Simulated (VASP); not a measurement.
# Y2AsN (P4/mmm) in VASP: single point with r2SCAN

Aim: the single point of Y2AsN with r2SCAN.

Everything below comes from runs of VASP 6.6.1. Logs are shortened: lines on timing, memory, paths and dates and some standing lists are left out, and cuts for length are marked.

## 1. Starting point

Symmetry: P4/mmm, No. 123, tetragonal system. Conventional cell: a = 3.835 Å, b = 3.835 Å, c = 5.448 Å, α = 90.00°, β = 90.00°, γ = 90.00°. N (site symmetry 4/mmm) is surrounded by 6 Y at 2.71 to 2.72 Å. Y (site symmetry 4/mmm) is surrounded by 4 As at 2.71 Å and 2 N at 2.72 Å. Y (site symmetry 4/mmm) has 4 N at 2.71 Å and 2 As at 2.72 Å as nearest neighbours. As (site symmetry 4/mmm) is surrounded by 6 Y at 2.71 to 2.72 Å.

The cell was built by a generator and needn't be a form met in nature.

## 2. Single point, r2SCAN

POSCAR reads:

```
Y2AsN
1.0
    3.8346828571      0.0000000000      0.0000000000
    0.0000000000      3.8346828571      0.0000000000
    0.0000000000      0.0000000000      5.4480788488
N Y As
1 2 1
Direct
    0.0000000000      0.0000000000      0.0000000000
    0.0000000000      0.0000000000      0.5000000000
    0.5000000000      0.5000000000      0.0000000000
    0.5000000000      0.5000000000      0.5000000000
```

INCAR.step1 reads:

```
ALGO     = Normal         # electronic algorithm
EDIFF    = 1E-4           # SCF threshold, eV
ENCUT    = 520            # plane-wave cutoff, eV
GGA      = PE             # functional
ISMEAR   = -1             # smearing method
LASPH    = True           # aspherical terms in the spheres
LCHARG   = False          # write CHGCAR
LREAL    = False          # projectors in reciprocal space
LWAVE    = True           # write WAVECAR
NBANDS   = 24             # bands
NELM     = 100            # most SCF steps
PREC     = Accurate       # precision mode
SIGMA    = 0.02           # smearing width, eV
```

INCAR.step2 reads:

```
ALGO     = Normal         # electronic algorithm
EDIFF    = 1E-6           # SCF threshold, eV
ENCUT    = 520            # plane-wave cutoff, eV
ISIF     = 2              # what is computed and relaxed
ISMEAR   = -1             # smearing method
ISTART   = 1            
LASPH    = True           # aspherical terms in the spheres
LCHARG   = False          # write CHGCAR
LMIXTAU  = True         
LREAL    = False          # projectors in reciprocal space
LWAVE    = False          # write WAVECAR
METAGGA  = R2SCAN         # meta-GGA
NBANDS   = 24             # bands
NELM     = 100            # most SCF steps
PREC     = Accurate       # precision mode
SIGMA    = 0.02           # smearing width, eV
```

KPOINTS reads:

```
k-points
0
Gamma
  6 6 6
```

Potentials or basis: VASP PAW PBE potentials, release 64 (N, Y_sv, As).

Launch:

```bash
$ cat potpaw_PBE.64/N/POTCAR potpaw_PBE.64/Y_sv/POTCAR potpaw_PBE.64/As/POTCAR > POTCAR
$ cp INCAR.step1 INCAR
$ mpirun -np 1 vasp_std > vasp.out
$ cp INCAR.step2 INCAR
$ mpirun -np 1 vasp_std > vasp.out
```

OUTCAR:

```text
EDIFF = 1E-6
   ENCUT = 520
   ISIF = 2
   ISMEAR = -1
   ISTART = 1
   LASPH = True
   LREAL = False
   METAGGA = R2SCAN
   NELM = 100
   PREC = Accurate

 ion  position               nearest neighbor table
   1  0.000  0.000  0.000-   3 2.71   3 2.71   3 2.71   3 2.71   2 2.72   2 2.72
   2  0.000  0.000  0.500-   4 2.71   4 2.71   4 2.71   4 2.71   1 2.72   1 2.72   3 3.84   3 3.84
                             3 3.84   3 3.84   3 3.84   3 3.84   3 3.84   3 3.84
   3  0.500  0.500  0.000-   1 2.71   1 2.71   1 2.71   1 2.71   4 2.72   4 2.72   2 3.84   2 3.84
                             2 3.84   2 3.84   2 3.84   2 3.84   2 3.84   2 3.84
   4  0.500  0.500  0.500-   2 2.71   2 2.71   2 2.71   2 2.71   3 2.72   3 2.72

  LATTYP: Found a simple tetragonal cell.
 ALAT       =     3.8346828571
 C/A-ratio  =     1.4207377903

  Lattice vectors:

 A1 = (   3.8346828571,   0.0000000000,   0.0000000000)
 A2 = (   0.0000000000,   3.8346828571,   0.0000000000)
 A3 = (   0.0000000000,   0.0000000000,   5.4480788488)

Analysis of symmetry for initial positions (statically):
=====================================================================
 Subroutine PRICEL returns:
 Original cell was already a primitive cell.

 Routine SETGRP: Setting up the symmetry group for a
 simple tetragonal supercell.

 Subroutine GETGRP returns: Found 16 space group operations
 (whereof 16 operations were pure point group operations)
 out of a pool of 16 trial point group operations.

The static configuration has the point symmetry D_4h.

Analysis of symmetry for dynamics (positions and initial velocities):
=====================================================================
 Subroutine PRICEL returns:
 Original cell was already a primitive cell.

 Routine SETGRP: Setting up the symmetry group for a
 simple tetragonal supercell.

 Subroutine GETGRP returns: Found 16 space group operations
 (whereof 16 operations were pure point group operations)
 out of a pool of 16 trial point group operations.

The dynamic configuration has the point symmetry D_4h.

 Subroutine INISYM returns: Found 16 space group operations
 (whereof 16 operations are pure point group operations),
 and found     1 'primitive' translations

----------------------------------------------------------------------------------------

                                     Primitive cell

  volume of cell :      80.1129

  direct lattice vectors                    reciprocal lattice vectors
     3.834682857  0.000000000  0.000000000     0.260777758  0.000000000  0.000000000
     0.000000000  3.834682857  0.000000000     0.000000000  0.260777758  0.000000000
     0.000000000  0.000000000  5.448078849     0.000000000  0.000000000  0.183550941

  length of vectors
     3.834682857  3.834682857  5.448078849     0.260777758  0.260777758  0.183550941

  position of ions in fractional coordinates (direct lattice)
     0.000000000  0.000000000  0.000000000
     0.000000000  0.000000000  0.500000000
     0.500000000  0.500000000  0.000000000
     0.500000000  0.500000000  0.500000000

  ion indices of the primitive-cell ions
   primitive index   ion index
                 1           1
                 2           2
                 3           3
                 4           4

----------------------------------------------------------------------------------------

 KPOINTS: k-points

Automatic generation of k-mesh.
 Grid dimensions read from file:
 generate k-points for:    6    6    6

 Generating k-lattice:

  Cartesian coordinates                     Fractional coordinates (reciprocal lattice)
     0.043462960  0.000000000  0.000000000     0.166666667  0.000000000  0.000000000
     0.000000000  0.043462960  0.000000000     0.000000000  0.166666667  0.000000000
     0.000000000  0.000000000  0.030591824     0.000000000  0.000000000  0.166666667

  Length of vectors
     0.043462960  0.043462960  0.030591824

  Shift w.r.t. Gamma in fractional coordinates (k-lattice)
     0.000000000  0.000000000  0.000000000

 Subroutine IBZKPT returns following result:
 ===========================================

 Found     40 irreducible k-points:

 Following reciprocal coordinates:
            Coordinates               Weight
  0.000000  0.000000  0.000000      1.000000
  0.166667  0.000000  0.000000      4.000000
  0.333333  0.000000  0.000000      4.000000
  0.500000  0.000000  0.000000      2.000000
  0.166667  0.166667  0.000000      4.000000
  0.333333  0.166667  0.000000      8.000000
[... 16 lines left out ...]
  0.333333  0.000000  0.333333      8.000000
  0.500000  0.000000  0.333333      4.000000
 [... further k-points ...]
   k-points           NKPTS =     40   k-points in BZ     NKDIM =     40   number of bands    NBANDS=     24
   number of dos      NEDOS =    301   number of ions     NIONS =      4
   total plane-waves  NPLWV =  37800
   dimension x,y,z NGX =    30 NGY =   30 NGZ =   42
   dimension x,y,z NGXF=    60 NGYF=   60 NGZF=   84
   ions per type =               1   2   1
   NGX,Y,Z   is equivalent  to a cutoff of  13.01, 13.01, 12.82 a.u.
   NGXF,Y,Z  is equivalent  to a cutoff of  26.01, 26.01, 25.63 a.u.
 SYSTEM =  unknown system
   PREC   = accura    normal or accurate (medium, high low for compatibility)
   ISTART =      1    job   : 0-new  1-cont  2-samecut
   ICHARG =      0    charge: 1-file 2-atom 10-const
   ISPIN  =      1    spin polarized calculation?
   LNONCOLLINEAR =      F non collinear calculations
   LSORBIT =      F    spin-orbit coupling
   LASPH  =      T    aspherical Exc in radial PAW
   ENCUT  =  520.0 eV  38.22 Ry    6.18 a.u.   7.13  7.13 10.13*2*pi/ulx,y,z
   NELM   =    100;   NELMIN=  2; NELMDL=  0     # of ELM steps
   EDIFF  = 0.1E-05   stopping-criterion for ELM
   LREAL  =      F    real-space projection
   EDIFFG = 0.1E-04   stopping-criterion for IOM
   NSW    =      0    number of steps for IOM
   IBRION =     -1    ionic relax: 0-MD 1-quasi-New 2-CG
   NFREE  =      0    steps in history (QN), initial steepest desc. (CG)
   ISIF   =      2    stress and relaxation
   ISYM   =      2    0-nonsym 1-usesym 2-fastsym
   POTIM  = 0.5000    time-step for ionic-motion
   TEBEG  =    0.0;   TEEND  =   0.0 temperature during run
   PSTRESS=    0.0 pullay stress
   NELECT =      32.0000    total number of electrons
   NUPDOWN=      -1.0000    fix difference up-down
   EMIN   =  10.00;   EMAX   =-10.00  energy-range for DOS
   EFERMI =   0.00;   METHOD = LEGACY
   ISMEAR =    -1;   SIGMA  =   0.02  broadening in eV -4-tet -1-fermi 0-gaus
   EFERMI_NEDOS =   21; number of points for ismear=-14 and -15
   IALGO  =     38    algorithm
   IMIX   =      4    mixing-type and parameters
     AMIX     =   0.40;   BMIX     =  1.00
     AMIX_MAG =   1.60;   BMIX_MAG =  1.00
  volume/ion in A,a.u.               =      20.03       135.16
  Fermi-wavevector in a.u.,A,eV,Ry     =   1.205658  2.278363 19.777575  1.453611
  Thomas-Fermi vector in A             =   2.341348
   LORBIT       =      0    0 simple, 1 ext, 2 COOP (PROOUT), +10 PAW based schemes
   METAGGA = R2SCAN    functional components
   LHFCALC =     F    Hartree Fock is set to
   AEXX    =    0.0000 exact exchange contribution
   IVDW    =     0    specifies the selected vdW correction
   LEPSILON=     F    determine dielectric tensor
   LRPA    =     F    only Hartree local field effects (RPA)
 non-spin polarized calculation
  energy-cutoff  :      520.00
  volume of cell :       80.11
 maximum number of plane-waves:      2196
 NGX is ok and might be reduce to    30
   NGX = 15   NGY = 15   NGZ = 21

 number of electron      32.0000000 magnetization

 Free energy of the ion-electron system (eV)
  ---------------------------------------------------
  ext. energy  EPLUGINS =         0.00000000
  ---------------------------------------------------
  free energy    TOTEN  =       -70.17940087 eV

  energy without entropy =      -70.17856956  energy(sigma->0) =      -70.17898521

 E-fermi :   3.9531     XC(G=0): -10.8877

 val. band max:        3.9027934950   @ k =   0.5000   0.5000   0.0000
 cond. band min:       3.9623486720   @ k =   0.0000   0.0000   0.1667
 fundamental gap:      0.0595551770
 Fermi energy:         3.9531227581

 k-point     1 :       0.0000    0.0000    0.0000
  band No.  band energies     occupation
      1     -39.6374      2.00000
      2     -39.3580      2.00000
      3     -19.1981      2.00000
      4     -18.8643      2.00000
      5     -18.8643      2.00000
      6     -18.7318      2.00000
[... 16 lines left out ...]
     23       7.2426      0.00000
     24       8.9933      0.00000

 k-point     2 :       0.1667    0.0000    0.0000
  band No.  band energies     occupation
      1     -39.6347      2.00000
      2     -39.3552      2.00000
      3     -19.1834      2.00000
      4     -18.9129      2.00000
      5     -18.8492      2.00000
      6     -18.8051      2.00000
[... 16 lines left out ...]
     23       8.4860      0.00000
     24       9.5599      0.00000

 k-point     3 :       0.3333    0.0000    0.0000
  band No.  band energies     occupation
      1     -39.6291      2.00000
      2     -39.3495      2.00000
      3     -19.1526      2.00000
      4     -19.0097      2.00000
      5     -18.9454      2.00000
      6     -18.8166      2.00000
[... 16 lines left out ...]
     23       9.2379      0.00000
     24       9.3147      0.00000
[... 514 lines left out ...]
 k-point    23 :       0.3333    0.0000    0.3333
  band No.  band energies     occupation
      1     -39.6289      2.00000
      2     -39.3498      2.00000
      3     -19.2533      2.00000
      4     -18.9998      2.00000
      5     -18.8907      2.00000
      6     -18.8067      2.00000
[... 16 lines left out ...]
     23       9.3482      0.00000
     24      10.7635      0.00000

 k-point    24 :       0.5000    0.0000    0.3333
  band No.  band energies     occupation
      1     -39.6264      2.00000
      2     -39.3466      2.00000
      3     -19.2904      2.00000
      4     -19.0519      2.00000
      5     -18.9111      2.00000
      6     -18.7974      2.00000
[... 16 lines left out ...]
     23       9.2311      0.00000
     24      10.1459      0.00000

 [... further k-points ...]

------------------------ aborting loop because EDIFF is reached ----------------------------------------

  FORCE on cell =-STRESS in cart. coord.  units (eV):
  Direction    XX          YY          ZZ          XY          YZ          ZX
  --------------------------------------------------------------------------------------
  -------------------------------------------------------------------------------------
  Total       -0.0307248     -0.0307248      0.0353178      0.0000000     -0.0000000     -0.0000000
  in kB       -0.6144661     -0.6144661      0.7063199      0.0000000     -0.0000000     -0.0000000
  external PRESSURE =      -0.1742041 kB  Pullay stress =       0.0000000 kB

 VOLUME and BASIS-vectors are now :
 -----------------------------------------------------------------------------
  energy-cutoff  :      520.00
  volume of cell :       80.11
      direct lattice vectors                 reciprocal lattice vectors
     3.834682857  0.000000000  0.000000000     0.260777758  0.000000000  0.000000000
     0.000000000  3.834682857  0.000000000     0.000000000  0.260777758  0.000000000
     0.000000000  0.000000000  5.448078849     0.000000000  0.000000000  0.183550941

 POSITION                                       TOTAL-FORCE (eV/Angst)
 -----------------------------------------------------------------------------------
      0.00000      0.00000      0.00000         0.000000      0.000000      0.000000
      0.00000      0.00000      2.72404         0.000000      0.000000      0.000000
      1.91734      1.91734      0.00000         0.000000      0.000000      0.000000
      1.91734      1.91734      2.72404         0.000000      0.000000      0.000000
 -----------------------------------------------------------------------------------
    total drift:                                0.000000      0.000000      0.000000

  FREE ENERGIE OF THE ION-ELECTRON SYSTEM (eV)
  ---------------------------------------------------
  free  energy   TOTEN  =       -70.1794008730 eV

  energy  without entropy=      -70.1785695555  energy(sigma->0) =      -70.17898521
```

It took 5 min on 1 thread of AMD EPYC 7R13 (Zen 3), shared host; peak memory 0.22 GiB.

Results:

```yaml
Free_energy: -70.1794 eV
Pressure: 0.0 GPa
Band_gap_on_the_k_mesh: none (metal or under the smearing width)
```

Caveat: the PAW data sets were made with another functional, which shifts forces and pressure a little.
